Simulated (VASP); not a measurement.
These are LDA (Ceperley-Alder, Perdew-Zunger), VASP's LDA PAW potentials (set 64) (plane waves; VASP 6.6.1) values and carry that method's errors.

VASP ran on this input.

**KPOINTS**
```
Automatic mesh
0
Gamma
8 8 8
0 0 0
```

**POSCAR**
```
PbSe
1
   -0.0000000000     2.8135737599     2.8135737599
    2.8135737599     0.0000000000     2.8135737599
    2.8135737599     2.8135737599     0.0000000000
Pb Se
1 1
Direct
  1.0000000000   0.0000000000   0.0000000000
  0.5000000000   0.5000000000   0.5000000000
```

INCAR:
```
! general
SYSTEM  = PbSe
PREC    = Accurate
ENCUT   = 500   ! plane-wave cut-off (eV)
LREAL   = .FALSE.
LASPH   = .TRUE.

! electronic loop
EDIFF   = 1E-6
NELM    = 100
ALGO    = Normal   ! blocked Davidson
LMAXMIX = 4   ! l cut-off of mixed one-centre charges

! smearing
ISMEAR  = 0   ! Gaussian
SIGMA   = 0.05   ! width (eV)

! ions
IBRION  = 2
NSW     = 40
ISIF    = 3
EDIFFG  = -0.02
PSTRESS = 200   ! kbar

! output
LWAVE   = .FALSE.
LCHARG  = .FALSE.
```

POTCAR, in this order: Pb_d Se (LDA.64 set). Program: vasp_std.

The run wrote:

### OSZICAR
```
       N       E                     dE             d eps       ncg     rms          rms(c)
DAV:   1     0.161162346883E+03    0.16116E+03   -0.10044E+04   812   0.152E+03
DAV:   2     0.320880175389E+01   -0.15795E+03   -0.15439E+03   842   0.365E+02
DAV:   3    -0.880567821007E+01   -0.12014E+02   -0.11806E+02  1070   0.105E+02
DAV:   4    -0.909996124273E+01   -0.29428E+00   -0.29420E+00   916   0.174E+01
DAV:   5    -0.910770887684E+01   -0.77476E-02   -0.77475E-02  1130   0.310E+00    0.431E+00
DAV:   6    -0.892941678527E+01    0.17829E+00   -0.37153E-01  1260   0.675E+00    0.270E+00
DAV:   7    -0.891423065317E+01    0.15186E-01   -0.95456E-02  1036   0.220E+00    0.103E+00
DAV:   8    -0.891267416479E+01    0.15565E-02   -0.86638E-03  1058   0.132E+00    0.142E-01
DAV:   9    -0.891257032897E+01    0.10384E-03   -0.67249E-04  1058   0.358E-01    0.648E-02
DAV:  10    -0.891257613278E+01   -0.58038E-05   -0.87282E-05  1028   0.110E-01    0.145E-02
DAV:  11    -0.891257419908E+01    0.19337E-05   -0.15148E-05  1180   0.540E-02    0.150E-02
DAV:  12    -0.891257438806E+01   -0.18898E-06   -0.12051E-06   612   0.101E-02
   1 F= -.33519402E+01 E0= -.33519402E+01  d E =-.335194E+01
```

File OUTCAR:
```
------------------------ aborting loop because EDIFF is reached ----------------------------------------
  FORCE on cell =-STRESS in cart. coord.  units (eV):
  Direction    XX          YY          ZZ          XY          YZ          ZX
  --------------------------------------------------------------------------------------
  Total        5.5429416      5.5429416      5.5429416     -0.0000000      0.0000000      0.0000000
  in kB      199.3636477    199.3636477    199.3636477     -0.0000000      0.0000000      0.0000000
  external PRESSURE =      -0.6363523 kB  Pullay stress =     200.0000000 kB
  volume of cell :       44.55
      direct lattice vectors                 reciprocal lattice vectors
     0.000000000  2.813573760  2.813573760    -0.177709931  0.177709931  0.177709931
     2.813573760  0.000000000  2.813573760     0.177709931 -0.177709931  0.177709931
     2.813573760  2.813573760  0.000000000     0.177709931  0.177709931 -0.177709931
  FREE ENERGIE OF THE ION-ELECTRON SYSTEM (eV)
  ---------------------------------------------------
  free  energy   TOTEN  =        -8.9125743881 eV

  energy  without entropy=       -8.9125743881  energy(sigma->0) =       -8.91257439
  enthalpy is  TOTEN    =        -3.3519402207 eV   P V=        5.5606341673

 reached required accuracy - stopping structural energy minimisation
```
(Selected blocks of OUTCAR.)

The compound is PbSe, held by symmetry in the rock salt structure, which real PbSe leaves for denser phases well below this pressure. It was relaxed first under an external pressure of 20 GPa.
